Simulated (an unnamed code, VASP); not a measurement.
HfTeSe: VASP beside the unnamed code

INCAR

```
SYSTEM = HfTeSe
PREC = Accurate
ENCUT = 520
EDIFF = 1E-6
ISMEAR = 0
SIGMA = 0.1
LREAL = .FALSE.
LASPH = .TRUE.
NELM = 100
ALGO = Fast
ISIF = 2
LWAVE = .FALSE.
LCHARG = .FALSE.
LDIPOL = .TRUE.
IDIPOL = 3
DIPOL = 0.5 0.5 0.404
GGA = PE
IVDW = 12
NBANDS = 31
```

The input KPOINTS:

```
Automatic mesh
0
G
  9 9 1
  0 0 0
```

POSCAR

```
HfTeSe
1.0
    3.8233943580      0.0000000000      0.0000000000
   -1.9116971790      3.3111566427      0.0000000000
    0.0000000000      0.0000000000     24.2266992127
Hf Se Te
2 2 2
Direct
    0.0000000000      0.0000000000      0.2629295908
   -0.1666666667      0.6666666667      0.5553074151
    0.3333333333      0.6666666667      0.3245737084
    0.1666666667      1.3333333333      0.6169515327
    0.6666666667      0.3333333333      0.1857454852
    0.5000000000      1.0000000000      0.4781233095
```

Input for the unnamed code:

```yaml
crystal:
  lattice:
    - [3.823394358, 0.0, 0.0]
    - [-1.911697179, 3.3111566427, 0.0]
    - [0.0, 0.0, 24.2266992127]
  atoms:
    - { symbol: Hf, position: [0.0, 0.0, 0.2629295908] }
    - { symbol: Se, position: [0.3333333333, 0.6666666667, 0.3245737084] }
    - { symbol: Te, position: [0.6666666667, 0.3333333333, 0.1857454852] }
    - { symbol: Hf, position: [-0.1666666667, 0.6666666667, 0.5553074151] }
    - { symbol: Se, position: [0.1666666667, 1.3333333333, 0.6169515327] }
    - { symbol: Te, position: [0.5, 1.0, 0.4781233095] }
basis:
  ecutwfc: 420
kpoints:
  mp_grid: { grid: [9, 9, 1] }
hamiltonian:
  xc: pbe
  dispersion: d3bj
scf:
  occupations: { method: gaussian, width: 0.1 }
output:
  forces: true
  eigenvalues: true
efield:
  axis: 3
  dipole_correction: true
  ramp_width: 0.04
```

Alike in both runs: task single point; functional PBE; dispersion D3(BJ); k mesh 9 × 9 × 1; occupations gaussian, width 0.1 eV; no spin polarisation.

```csv
,VASP,unnamed code
version,VASP 6.6.1,unnamed code
potentials or method,"VASP PAW PBE potentials, release 64 (Hf_pv, Se, Te)","scalar-relativistic, plane waves, PAW"
plane-wave cutoff (eV),520,420
valence electrons in the cell,44,116
```

VASP gave:

* gap on the k mesh at the Fermi level (eV): none
* rms of the force components (eV/Å): 0.022
* work function, face that differs most (eV): 4.63

Task: What did the unnamed code give for the same quantities?

Result: gap on the k mesh at the Fermi level (eV): none; rms of the force components (eV/Å): 0.025; work function, face that differs most (eV): 4.75.

A gap of «none» marks a metal or a gap that the smearing closes. The two sets of potentials don't hold the same shells in valence.

The runs have no spin-orbit coupling, so splittings on Hf, Te are missing.

Time and hardware:

- unnamed code: 41 s of wall time on 1 thread of an Arm Neoverse V2, started by `dft run input.yaml --threads 1 --pin off --max-ram 3072MiB --backend cpu --events-out ev --progress --plain --runs-dir out`.

Each run was timed once on a host shared with other jobs, which can slow it. A run may also have computed things that aren't shown. The unnamed code was a development build.
